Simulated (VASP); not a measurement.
Level of theory: revPBE GGA, VASP's PBE PAW potentials (set 64) (plane waves; VASP 6.6.1).

The input files of a VASP run:

### INCAR
```
# general
SYSTEM =SnS2
PREC   =Accurate
ENCUT  =520
LREAL  =F   # projection in real space or not
LASPH  =T

# electronic loop
EDIFF  =1E-6
NELM   =100   # most electronic steps
ALGO   =Normal   # blocked Davidson
LMAXMIX=4   # l cut-off of mixed one-centre charges

# smearing
ISMEAR =0
SIGMA  =0.05   # width (eV)

# functional
GGA    =RE

# ions
IBRION =2   # conjugate gradients
NSW    =60
ISIF   =3
EDIFFG =-0.02   # ionic stop

# output
LWAVE  =F
LCHARG =F
```

KPOINTS:
```
K-points
0
Gamma
  6 6 3
0 0 0
```

**POSCAR**
```
SnS2
1.0
  1.8621870934  -3.2254029494   0.0000000000
  1.8621870934   3.2254029494   0.0000000000
  0.0000000000   0.0000000000   7.3132031150
Sn S
1 2
Cart
  1.8621870934  -3.2254029494   0.0000000000
  1.8621870934   1.0751364667   1.4820471253
  1.8621870934  -1.0751364667   5.8311559897
```

POTCAR, in this order: Sn_d S (PBE.64 set). Program: vasp_std.

Energy and stress use the plane-wave basis of the starting cell. Without a dispersion term in the relaxation, distances and binding between the weakly bound layers, chains or molecules are unreliable, and so is what depends on them.

Question: Predict the energy per atom (σ→0), volume per atom.

Answer: 
- energy per atom (σ→0): -4.145 eV/atom
- volume per atom: 31.49 Å³/atom

File OSZICAR:
```
...
DAV:   2    -0.124350592103E+02    0.16881E-02   -0.11446E-02   588   0.123E+00    0.184E-01
DAV:   3    -0.124341745877E+02    0.88462E-03   -0.12325E-03   688   0.480E-01    0.102E-01
DAV:   4    -0.124338765354E+02    0.29805E-03   -0.69717E-04   797   0.303E-01    0.354E-02
DAV:   5    -0.124338518642E+02    0.24671E-04   -0.91553E-05   776   0.881E-02    0.213E-02
DAV:   6    -0.124338380842E+02    0.13780E-04   -0.13055E-05   765   0.275E-02    0.579E-03
DAV:   7    -0.124338344432E+02    0.36410E-05   -0.38229E-06   702   0.259E-02    0.290E-03
DAV:   8    -0.124338339628E+02    0.48036E-06   -0.98339E-07   618   0.681E-03
  17 F= -.12433834E+02 E0= -.12433834E+02  d E =-.166558E-03
```

The compound is SnS2 in the 1T layered structure. This run relaxes it. Symmetry was kept, so distortions that lower it aren't found. The start is the result of an earlier pass.
